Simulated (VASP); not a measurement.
# TaAgO3 (Pm-3m) in VASP: notebook, part 2 of 2

VASP 6.6.1.

### Step 3. Relaxation of cell and atoms, PBEsol

This run uses another cell than the first one, of 12.80 Å³/atom, 1.047 times its volume.

File INCAR:

```
ALGO = Normal
EDIFF = 1E-6
EDIFFG = -0.03
ENCUT = 600
GGA = PS
IBRION = 2
ISIF = 3
ISMEAR = 1
LASPH = T
LCHARG = F
LREAL = F
LWAVE = F
NELM = 60
NSW = 80
PREC = Accurate
SIGMA = 0.02
```

File KPOINTS:

```
k-points
0
Gamma
  5 5 5
```

File POSCAR:

```
TaAgO3
1.0
    4.0000000000      0.0000000000      0.0000000000
    0.0000000000      4.0000000000      0.0000000000
    0.0000000000      0.0000000000      4.0000000000
Ta Ag O
1 1 3
Direct
    0.0000000000      0.0000000000      0.0000000000
    0.5000000000      0.5000000000      0.5000000000
    0.5000000000      0.5000000000      0.0000000000
    0.0000000000      0.5000000000      0.5000000000
    0.5000000000      0.0000000000      0.5000000000
```

Potentials or basis: VASP PAW PBE potentials, release 64 (Ta_pv, Ag, O).

On the command line:

```bash
$ cat potpaw_PBE.64/Ta_pv/POTCAR potpaw_PBE.64/Ag/POTCAR potpaw_PBE.64/O/POTCAR > POTCAR
$ mpirun -np 1 vasp_std > vasp.out
```

OUTCAR:

```text
EDIFF = 1E-6
   EDIFFG = -0.03
   ENCUT = 600
   GGA = PS
   IBRION = 2
   ISIF = 3
   ISMEAR = 1
   LASPH = T
   LREAL = F
   NELM = 60
   NSW = 80
   PREC = Accurate

 ion  position               nearest neighbor table
   1  0.000  0.000  0.000-   2 3.46   2 3.46   2 3.46   2 3.46   2 3.46   2 3.46   2 3.46   2 3.46

   2  0.500  0.500  0.500-   3 2.00   4 2.00   5 2.00   3 2.00   5 2.00   4 2.00   1 3.46   1 3.46
                             1 3.46   1 3.46   1 3.46   1 3.46   1 3.46   1 3.46
   3  0.500  0.500  0.000-   2 2.00   2 2.00
   4  0.000  0.500  0.500-   2 2.00   2 2.00
   5  0.500  0.000  0.500-   2 2.00   2 2.00

  LATTYP: Found a simple cubic cell.
 ALAT       =     4.0000000000

  Lattice vectors:

 A1 = (   4.0000000000,   0.0000000000,   0.0000000000)
[... 177 lines left out ...]
  -------------------------------------------------------------------------------------
  Total       -3.2235211     -3.2235211     -3.2235211      0.0000000      0.0000000      0.0000000
  in kB      -80.6976948    -80.6976948    -80.6976948      0.0000000      0.0000000      0.0000000
  external PRESSURE =     -80.6976948 kB  Pullay stress =       0.0000000 kB
[... 65 lines left out ...]
--------------------------------------- Ionic step        3  -------------------------------------------

 number of electron      39.9999985 magnetization

 Free energy of the ion-electron system (eV)
  ---------------------------------------------------
  ext. energy  EPLUGINS =         0.00000000
  ---------------------------------------------------
  free energy    TOTEN  =       -29.52680318 eV

  energy without entropy =      -29.52555623  energy(sigma->0) =      -29.52638753

 E-fermi :   6.3626     XC(G=0): -12.0429

 val. band max:        6.3395821617   @ k =   0.2000   0.0000   0.0000
 cond. band min:       6.3668874810   @ k =   0.4000   0.4000   0.4000
 fundamental gap:      0.0273053194
 Fermi energy:         6.3625672157

 k-point     1 :       0.0000    0.0000    0.0000
  band No.  band energies     occupation
      1     -30.5402      2.00000
      2     -30.5402      2.00000
      3     -30.5402      2.00000
      4     -13.9027      2.00000
      5     -12.6435      2.00000
      6     -12.6435      2.00000
[... 291 lines left out ...]
  FREE ENERGIE OF THE ION-ELECTRON SYSTEM (eV)
  ---------------------------------------------------
  free  energy   TOTEN  =       -29.5268031784 eV

  energy  without entropy=      -29.5255562330  energy(sigma->0) =      -29.52638753

 reached required accuracy - stopping structural energy minimisation
```

CONTCAR:

```text
TaAgO3
   1.00000000000000
     3.9368510398593877    0.0000000000000000    0.0000000000000000
     0.0000000000000000    3.9368510398593877    0.0000000000000000
    -0.0000000000000000    0.0000000000000000    3.9368510398593877
  Ta              Ag              O
     1     1     3
Direct
     0.0000000000000000    0.0000000000000000    0.0000000000000000
     0.5000000000000000    0.5000000000000000    0.5000000000000000
     0.5000000000000000    0.5000000000000000    0.0000000000000000
     0.0000000000000000    0.5000000000000000    0.5000000000000000
     0.5000000000000000    0.0000000000000000    0.5000000000000000

  0.00000000E+00  0.00000000E+00  0.00000000E+00
  0.00000000E+00  0.00000000E+00  0.00000000E+00
  0.00000000E+00  0.00000000E+00  0.00000000E+00
  0.00000000E+00  0.00000000E+00  0.00000000E+00
  0.00000000E+00  0.00000000E+00  0.00000000E+00
```

Wall time 25 s (1 thread of Intel Xeon 6975P-C (Granite Rapids), shared host); peak memory 0.2 GiB.

Results:

```
Free energy                            : -29.5268 eV
Relaxed volume                         : 12.20 Å³/atom
Relaxed cell                           : a = 3.937 Å, b = 3.937 Å, c = 3.937 Å, α = 90.00°, β = 90.00°, γ = 90.00°
Space group after relaxing (to 0.05 Å) : Pm-3m (No. 221)
Energy gained by relaxing              : 15.9 meV/atom
Ionic steps                            : 3
Pressure after relaxing                : -0.1 GPa
Band gap on the k mesh                 : zero (band 20 reaches 6.63 eV, above the bottom of band 21 at 5.08 eV)
```

Step by step:
```tsv
step	energy change (eV)	largest force (eV/Å)	pressure (GPa)	volume (Å³)
1	0.0000	0.0000	-8.07	64.00
2	0.0018	0.0000	9.76	58.21
3	-0.0794	0.0000	-0.07	61.02
```

Final structure:
```
Ta Ag O
1.0
     3.93685    0.00000    0.00000
     0.00000    3.93685    0.00000
     0.00000    0.00000    3.93685
Ta Ag O
1 1 3
Direct
  0.00000 0.00000 0.00000
  0.50000 0.50000 0.50000
  0.50000 0.50000 0.00000
  0.00000 0.50000 0.50000
  0.50000 0.00000 0.50000
```

Caveat: the PAW data sets were made with another functional, which shifts forces and pressure a little; spin-orbit coupling is left out, which moves the levels of the heavy elements.
